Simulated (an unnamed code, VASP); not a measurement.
# RuW9 in VASP and in the unnamed code

```
W Ru
1.0
     1.83806    2.59941    0.00000
    -3.67612    2.59941    0.00000
     0.00000    0.00000   21.00458
W Ru
9 1
Direct
  0.00000 0.00000 0.28965
  0.50000 0.50000 0.29029
  0.50000 0.00000 0.39296
  0.00000 0.50000 0.39316
  0.00000 0.00000 0.50051
  0.50000 0.50000 0.50034
  0.50000 0.00000 0.60681
  0.00000 0.50000 0.60919
  0.50000 0.50000 0.71119
  0.00000 0.00000 0.70592
```

Alike in both runs: functional PBE; k mesh 12 × 8 × 1; occupations methfessel-paxton of order 1, width 0.1 eV; no spin polarisation.

The unnamed code relaxed the structure, and its values are those at the end. VASP's run is a single point on that final structure, the one shown.

|  | VASP | unnamed code |
| --- | --- | --- |
| version | VASP 6.6.1 | unnamed code |
| potentials or method | VASP PAW PBE potentials, release 64 (W_sv, Ru_pv) | scalar-relativistic, plane waves, PAW |
| plane-wave cutoff (eV) | 520 | 600 |
| valence electrons in the cell | 140 | 142 |

The unnamed code gave:

```
gap on the k mesh at the Fermi level (eV) : none
rms of the force components (eV/Å)        : 0.000
```

Problem. What did VASP give for the same quantities?

Solution. gap on the k mesh at the Fermi level (eV): none; rms of the force components (eV/Å): 0.013.

A gap of «none» marks a metal or a gap that the smearing closes. The functional is the same, so the differences come from potentials, cutoffs and numerics. The two sets of potentials don't hold the same shells in valence. The unnamed code warned: «vacuum_density_over_bound».

The runs have no spin-orbit coupling, so splittings on W are missing.

Cost of the runs:

- unnamed code: 5.3 min of wall time on 4 threads of an Intel Xeon Platinum 8488C (Sapphire Rapids), started by `dft run input.yaml --threads 4 --pin off --max-ram 10240MiB --backend cpu --events-out ev --progress --plain --runs-dir out`.

Each time is that of a single run on a host shared with other jobs, which can slow it. The unnamed code's time covers its whole relaxation, of 10 steps. The unnamed code was a development build. These times show the scale of the cost.
